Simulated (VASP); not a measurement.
# IrS2 (Fm-3m) in VASP: single point with r2SCAN+U

Aim: the single point of IrS2 with r2SCAN+U.

Program: VASP 6.6.1. These are calculated values, not measurements. Logs are shortened: lines on timing, memory, paths and dates and some standing lists are left out, and cuts for length are marked.

## 1. The cell of the first run

Symmetry: Fm-3m, No. 225, cubic system. The conventional cell has a = 5.932 Å, b = 5.932 Å, c = 5.932 Å, α = 90.00°, β = 90.00°, γ = 90.00°. Within 3.4 Å of Ir (site symmetry m-3m) lie 8 S at 2.57 Å. S (site symmetry -43m) has 4 Ir at 2.57 Å and 6 S at 2.97 Å within 3.4 Å.

## 2. Single point, r2SCAN+U, collinear spin

File POSCAR:

```
IrS2
1.0
    0.0000000000      2.9659919000      2.9659919000
    2.9659919000      0.0000000000      2.9659919000
    2.9659919000      2.9659919000      0.0000000000
Ir S
1 2
Direct
    0.0000000000      0.0000000000      0.0000000000
    0.2500000000      0.2500000000      0.2500000000
    0.7500000000      0.7500000000      0.7500000000
```

File INCAR.step1:

```
SYSTEM = IrS2
ALGO = Normal
EDIFF = 1E-5
ENCUT = 620
GGA = PE
GGA_COMPAT = .FALSE.
ISMEAR = 0
ISPIN = 2
LASPH = .TRUE.
LCHARG = .FALSE.
LDAU = .TRUE.
LDAUJ = 0 0
LDAUL = 2 -1
LDAUTYPE = 2
LDAUU = 5 0
LMAXMIX = 4
LREAL = .FALSE.
LWAVE = .TRUE.
MAGMOM = 0.6 0 0
NBANDS = 26
NELM = 200
PREC = Accurate
SIGMA = 0.05
```

File INCAR.step2:

```
SYSTEM = IrS2
ALGO = Normal
EDIFF = 1E-6
ENCUT = 620
GGA_COMPAT = .FALSE.
ISIF = 2
ISMEAR = 0
ISPIN = 2
ISTART = 1
LASPH = .TRUE.
LCHARG = .FALSE.
LDAU = .TRUE.
LDAUJ = 0 0
LDAUL = 2 -1
LDAUPRINT = 1
LDAUTYPE = 2
LDAUU = 5 0
LMAXMIX = 4
LMIXTAU = .TRUE.
LORBIT = 11
LREAL = .FALSE.
LWAVE = .FALSE.
MAGMOM = 0.6 0 0
METAGGA = R2SCAN
NBANDS = 26
NELM = 200
PREC = Accurate
SIGMA = 0.05
```

File KPOINTS:

```
k-points
0
G
  6 6 6
  0 0 0
```

Potentials or basis: VASP PAW PBE potentials, release 64 (Ir_sv_GW, S).

Launch:

```bash
$ cat potpaw_PBE.64/Ir_sv_GW/POTCAR potpaw_PBE.64/S/POTCAR > POTCAR
$ cp INCAR.step1 INCAR
$ mpirun -np 1 vasp_std > vasp.out
$ cp INCAR.step2 INCAR
$ mpirun -np 1 vasp_std > vasp.out
```

OUTCAR:

```text
SYSTEM = IrS2
   EDIFF = 1E-6
   ENCUT = 620
   ISIF = 2
   ISMEAR = 0
   ISPIN = 2
   ISTART = 1
   LASPH = .TRUE.
   LORBIT = 11
   LREAL = .FALSE.
   METAGGA = R2SCAN
   NELM = 200
   PREC = Accurate

 ion  position               nearest neighbor table
   1  0.000  0.000  0.000-   3 2.57   3 2.57   3 2.57   2 2.57   2 2.57   2 2.57   3 2.57   2 2.57

   2  0.250  0.250  0.250-   1 2.57   1 2.57   1 2.57   1 2.57
   3  0.750  0.750  0.750-   1 2.57   1 2.57   1 2.57   1 2.57

  LATTYP: Found a face centered cubic cell.
 ALAT       =     5.9319838000

  Lattice vectors:

 A1 = (   0.0000000000,   2.9659919000,   2.9659919000)
 A2 = (   2.9659919000,   0.0000000000,   2.9659919000)
 A3 = (   2.9659919000,   2.9659919000,   0.0000000000)

Analysis of symmetry for initial positions (statically):
=====================================================================
 Subroutine PRICEL returns:
 Original cell was already a primitive cell.

 Routine SETGRP: Setting up the symmetry group for a
 face centered cubic supercell.

 Subroutine GETGRP returns: Found 48 space group operations
 (whereof 48 operations were pure point group operations)
 out of a pool of 48 trial point group operations.

The static configuration has the point symmetry O_h .

Analysis of symmetry for dynamics (positions and initial velocities):
=====================================================================
 Subroutine PRICEL returns:
 Original cell was already a primitive cell.

 Routine SETGRP: Setting up the symmetry group for a
 face centered cubic supercell.

 Subroutine GETGRP returns: Found 48 space group operations
 (whereof 48 operations were pure point group operations)
 out of a pool of 48 trial point group operations.

The dynamic configuration has the point symmetry O_h .

Analysis of structural, dynamic, and magnetic symmetry:
=====================================================================
 Subroutine PRICEL returns:
 Original cell was already a primitive cell.

[... 172 lines left out ...]
  o =  0.5424  v =  0.0000  0.1457  0.0000  0.9893 -0.0000  0.0000  0.0000  0.0000  0.0000  0.0000      0.0000  0.0000  0.0000  0.0000  0.0000  0.0000  0.0000  0.0000  0.0000  0.0000
  o =  0.8108  v =  0.0000  0.0000  0.0000  0.0000  0.0000  0.0000 -0.0000 -0.0098  0.0000 -1.0000      0.0000  0.0000  0.0000  0.0000  0.0000  0.0000  0.0000  0.0000  0.0000  0.0000
  o =  0.8108  v =  0.0000  0.0000  0.0000  0.0000  0.0000  0.0000  0.0000 -1.0000 -0.0000  0.0098      0.0000  0.0000  0.0000  0.0000  0.0000  0.0000  0.0000  0.0000  0.0000  0.0000
  o =  0.8108  v =  0.0000  0.0000 -0.0089 -0.0000 -1.0000  0.0000  0.0000  0.0000  0.0000  0.0000      0.0000  0.0000  0.0000  0.0000  0.0000  0.0000  0.0000  0.0000  0.0000  0.0000
  o =  0.8108  v =  0.0000  0.0000 -1.0000 -0.0000  0.0089  0.0000  0.0000  0.0000  0.0000  0.0000      0.0000  0.0000  0.0000  0.0000  0.0000  0.0000  0.0000  0.0000  0.0000  0.0000

 number of electron      29.0000000 magnetization      -0.0000000

 Free energy of the ion-electron system (eV)
  ---------------------------------------------------
  ext. energy  EPLUGINS =         0.00000000
  ---------------------------------------------------
  free energy    TOTEN  =       -63.32972625 eV

  energy without entropy =      -63.32972529  energy(sigma->0) =      -63.32972577

 E-fermi :   7.9568     XC(G=0): -11.9571

 val. band max:        7.8150244035   @ k =  -0.3333   0.5000   0.1667
 cond. band min:       8.0865895488   @ k =   0.5000   0.5000   0.0000
 fundamental gap:      0.2715651453
 Fermi energy:         7.9568220101

 spin component 1

 k-point     1 :       0.0000    0.0000    0.0000
  band No.  band energies     occupation
      1     -86.5733      1.00000
      2     -42.8490      1.00000
      3     -42.8490      1.00000
      4     -42.8490      1.00000
      5      -8.9110      1.00000
      6      -4.1797      1.00000
[... 453 lines left out ...]
     25      21.4391      0.00000
     26      22.0622      0.00000
 Fermi energy:         7.9568220101

 spin component 2

 k-point     1 :       0.0000    0.0000    0.0000
  band No.  band energies     occupation
      1     -86.5733      1.00000
      2     -42.8490      1.00000
      3     -42.8490      1.00000
      4     -42.8490      1.00000
      5      -8.9110      1.00000
      6      -4.1797      1.00000
[... 453 lines left out ...]
     25      21.4391      0.00000
     26      22.0614      0.00000

------------------------ aborting loop because EDIFF is reached ----------------------------------------

  FORCE on cell =-STRESS in cart. coord.  units (eV):
  Direction    XX          YY          ZZ          XY          YZ          ZX
  --------------------------------------------------------------------------------------
  -------------------------------------------------------------------------------------
  Total       -2.5052372     -2.5052372     -2.5052372      0.0000000      0.0000000      0.0000000
  in kB      -76.9165079    -76.9165079    -76.9165079      0.0000000      0.0000000      0.0000000
  external PRESSURE =     -76.9165079 kB  Pullay stress =       0.0000000 kB

 VOLUME and BASIS-vectors are now :
 -----------------------------------------------------------------------------
  energy-cutoff  :      620.00
  volume of cell :       52.18
      direct lattice vectors                 reciprocal lattice vectors
     0.000000000  2.965991900  2.965991900    -0.168577669  0.168577669  0.168577669
     2.965991900  0.000000000  2.965991900     0.168577669 -0.168577669  0.168577669
     2.965991900  2.965991900  0.000000000     0.168577669  0.168577669 -0.168577669

 POSITION                                       TOTAL-FORCE (eV/Angst)
 -----------------------------------------------------------------------------------
      0.00000      0.00000      0.00000         0.000000      0.000000      0.000000
      1.48300      1.48300      1.48300        -0.000000     -0.000000      0.000000
      4.44899      4.44899      4.44899        -0.000000      0.000000     -0.000000
 -----------------------------------------------------------------------------------
    total drift:                               -0.000000      0.000000      0.000000

  FREE ENERGIE OF THE ION-ELECTRON SYSTEM (eV)
  ---------------------------------------------------
  free  energy   TOTEN  =       -63.3297262550 eV

  energy  without entropy=      -63.3297252858  energy(sigma->0) =      -63.32972577

 total charge

# of ion       s       p       d       f       tot
--------------------------------------------------
    1        3.254   6.065   6.440   0.016  15.776
    2        1.401   2.192   0.000   0.000   3.593
    3        1.401   2.192   0.000   0.000   3.593
--------------------------------------------------
tot          6.056  10.449   6.440   0.016  22.961

 magnetization (x)

# of ion       s       p       d       f       tot
--------------------------------------------------
    1       -0.000   0.000   0.000  -0.000   0.000
    2       -0.000  -0.000   0.000   0.000  -0.000
    3       -0.000  -0.000   0.000   0.000  -0.000
--------------------------------------------------
tot         -0.000  -0.000   0.000  -0.000   0.000
```

OUTCAR.step1:

```text
SYSTEM = IrS2
   EDIFF = 1E-5
   ENCUT = 620
   GGA = PE
   ISMEAR = 0
   ISPIN = 2
[... 1169 lines left out ...]
      0.00000      0.00000      0.00000        -0.000000      0.000000      0.000000
      1.48300      1.48300      1.48300         0.000000      0.000000      0.000000
      4.44899      4.44899      4.44899        -0.000000     -0.000000     -0.000000
 -----------------------------------------------------------------------------------
    total drift:                               -0.000000      0.000000      0.000000

  FREE ENERGIE OF THE ION-ELECTRON SYSTEM (eV)
  ---------------------------------------------------
  free  energy   TOTEN  =       -12.0228996906 eV

  energy  without entropy=      -12.0228943991  energy(sigma->0) =      -12.02289704
```

OSZICAR.step1:

```text
N       E                     dE             d eps       ncg     rms          rms(c)
DAV:   1     0.205945321422E+03    0.20595E+03   -0.17543E+04  1744   0.121E+03
DAV:   2    -0.540448390732E+01   -0.21135E+03   -0.20058E+03  2094   0.306E+02
DAV:   3    -0.134793057551E+02   -0.80748E+01   -0.79429E+01  2010   0.549E+01
DAV:   4    -0.135475708352E+02   -0.68265E-01   -0.68159E-01  1942   0.518E+00
DAV:   5    -0.135484446502E+02   -0.87382E-03   -0.87358E-03  2058   0.548E-01    0.484E+01
DAV:   6    -0.127914688530E+02    0.75698E+00   -0.19172E+01  1760   0.193E+01    0.358E+01
DAV:   7    -0.120127475942E+02    0.77872E+00   -0.53141E+00  1742   0.123E+01    0.212E+01
DAV:   8    -0.120189478328E+02   -0.62002E-02   -0.37972E-01  1814   0.366E+00    0.215E+00
DAV:   9    -0.120205101271E+02   -0.15623E-02   -0.55609E-02  1854   0.117E+00    0.113E+00
DAV:  10    -0.120218256730E+02   -0.13155E-02   -0.33918E-03  1962   0.296E-01    0.543E-01
DAV:  11    -0.120227275438E+02   -0.90187E-03   -0.12505E-03  1780   0.180E-01    0.156E-01
DAV:  12    -0.120228640185E+02   -0.13647E-03   -0.23487E-04  1820   0.779E-02    0.607E-02
DAV:  13    -0.120228858139E+02   -0.21795E-04   -0.13240E-05  1506   0.205E-02    0.303E-02
DAV:  14    -0.120228979538E+02   -0.12140E-04   -0.14381E-05  1412   0.207E-02    0.114E-02
DAV:  15    -0.120228996906E+02   -0.17368E-05   -0.21579E-06  1176   0.887E-03
   1 F= -.12022900E+02 E0= -.12022897E+02  d E =-.529152E-05  mag=     0.0001
```

Run time: 3 min. Hardware: 1 thread of Intel Xeon Platinum 8488C (Sapphire Rapids), shared host; peak memory 0.28 GiB.

Results:

| Property | Result |
| --- | --- |
| Free energy | -63.3297 eV |
| Pressure | -7.7 GPa |
| Net moment | 0.00 μB per cell |
| Valence electrons inside the program's atomic spheres | Ir 15.78; S 3.59 |

Eigenvalues of the final occupation matrices:
| site | spin | trace | eigenvalues |
| --- | --- | --- | --- |
| site 1 d | 1 | 3.25 | 0.54 0.54 0.54 0.81 0.81 |
| site 1 d | 2 | 3.25 | 0.54 0.54 0.54 0.81 0.81 |

Caveat: the cell stands under tension; the PAW data sets were made with another functional, which shifts forces and pressure a little; spin-orbit coupling is left out, which moves the levels of the heavy elements.
